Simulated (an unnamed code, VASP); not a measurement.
## CrBr: VASP beside the unnamed code

The input INCAR:

```
SYSTEM = CrBr
  PREC = Accurate
  ENCUT = 520
  EDIFF = 1E-6
  ISMEAR = -1
  SIGMA = 0.1
  LREAL = .False.
  LASPH = .True.
  NELM = 100
  ALGO = Normal
  ISIF = 2
  LWAVE = .False.
  LCHARG = .True.
  GGA = RE
  LELF = .True.
  LVHAR = .True.
  NBANDS = 16
```

Contents of KPOINTS:

```
Automatic mesh
0
Gamma
  6 6 6
  0 0 0
```

The input POSCAR:

```
CrBr
1.0
    0.0000000000      2.6606883400      2.6606883400
    2.6606883400      0.0000000000      2.6606883400
    2.6606883400      2.6606883400      0.0000000000
Cr Br
1 1
Direct
    0.0000000000      0.0000000000      0.0000000000
    0.5000000000      0.5000000000      0.5000000000
```

Input for the unnamed code:

```yaml
crystal:
  lattice:
    - [0.0, 2.66068834, 2.66068834]
    - [2.66068834, 0.0, 2.66068834]
    - [2.66068834, 2.66068834, 0.0]
  atoms:
    - { symbol: Cr, position: [0.0, 0.0, 0.0] }
    - { symbol: Br, position: [0.5, 0.5, 0.5] }
  symmetry: { tolerance: 0.0003 }
kpoints:
  mp_grid: { grid: [6, 6, 6], shift: [0, 0, 0] }
magnetization:
  spin_polarized: false
scf:
  occupations: { method: fermi_dirac }
hamiltonian:
  pseudopotentials: { kind: paw }
  xc: revpbe
basis:
  ecutwfc: 500
output:
  forces: true
  stress: true
  eigenvalues: true
```

The cell was built by a generator and needn't be a form met in nature.

Alike in both runs: task single point; functional revPBE; k mesh 6 × 6 × 6; no spin polarisation.

|  | VASP | unnamed code |
| --- | --- | --- |
| version | VASP 6.6.1 | unnamed code |
| potentials or method | VASP PAW PBE potentials, release 64 (Cr_pv, Br) | PAW plane waves |
| plane-wave cutoff (eV) | 520 | 500 |
| occupations | fermi-dirac, width 0.1 eV | fermi-dirac |
| valence electrons in the cell | 19 | 21 |

VASP gave:

| Quantity | Value |
| --- | --- |
| gap on the k mesh at the Fermi level (eV) | none |
| pressure (GPa) | -3.9 |

Estimate the unnamed code's values.

gap on the k mesh at the Fermi level (eV): none; pressure (GPa): -4.0.

A gap of «none» marks a metal or a gap that the smearing closes. The two sets of potentials don't hold the same shells in valence.

Caveats: the PAW data sets were made with another functional, which shifts forces and pressure a little (VASP); an odd number of electrons without spin polarisation forces a metal; a magnetic or distorted state may lie lower; the run has no spin polarisation; semilocal functionals often make such compounds metallic where correlation or magnetic order opens a gap, which also shifts bond lengths. Spin polarisation is off, so any magnetic state and its effect on volume and gap are missing.

Run times:

|  | VASP | unnamed code |
| --- | --- | --- |
| wall time | not given | 0.63 s |
| run on | 1 core | 1 thread |
| processor | Intel Xeon Platinum 8488C (Sapphire Rapids) | Intel Xeon 6975P-C (Granite Rapids) |
| launch command | `mpirun -np 1 vasp_std > vasp.out` | `dft run input.yaml --threads 1 --pin off --max-ram 2560MiB --backend cpu --events-out ev --progress --plain --runs-dir out` |

Each time is that of a single run on a shared host, so it is rough. A run may also have computed things that aren't shown. The unnamed code was a development build. These times show the scale of the cost.
